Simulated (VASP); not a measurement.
VASP runs on Au (fcc) share one base input (PBE GGA, plane waves, VASP's PBE PAW potentials (set 64)) and change the settings named in each case.

### KPOINTS
```
Automatic mesh
0
Gamma
  14 14 14
```

### POSCAR
```
Au
2.8841480
  0.0000000000   0.7233085819   0.6905248968
  0.7125203006   0.0000000000   0.6905248968
  0.7125203006   0.7233085819   0.0000000000
Au
1
Cartesian
  0.0000000000   0.0000000000   0.0000000000
```

### INCAR
```
# general
SYSTEM  = Au
PREC    = Accurate
ENCUT   = 400
LREAL   = .FALSE.
LASPH   = .TRUE.

# electronic loop
EDIFF   = 1E-6
NELM    = 100
ALGO    = Normal
LMAXMIX = 6

# smearing
ISMEAR  = 1
SIGMA   = 0.1

# functional
GGA     = PE

# ions
ISIF    = 2

# output
LWAVE   = .FALSE.
LCHARG  = .FALSE.
```

POTCAR, in this order: Au (PBE.64 set). Program: vasp_std.

| change | pressure (GPa) | electronic steps |
|---|---|---|
| base run | 8.03 | 11 |
| EDIFF = 1E-2 | 7.35 | 8 |
| EDIFF = 1E-3 | 7.91 | 9 |
| EDIFF = 1E-4 | 7.91 | 9 |
| EDIFF = 1E-5 | 8.04 | 10 |
| EDIFF = 1E-8 | 8.02 | 13 |
 Unless said otherwise, spin-orbit coupling is left out, though it shifts the bands of the heavy elements here.

Left out are runs that ran out of time, are held back, or changed the cell or the kind of run, fixed moments of cells without a moment, rows past the twelfth, gaps on odd meshes, pressures of charged cells and columns that move by less than the noise.

The compound is Au in the fcc structure. The cell was not relaxed at this level, it is distorted from the ideal structure.
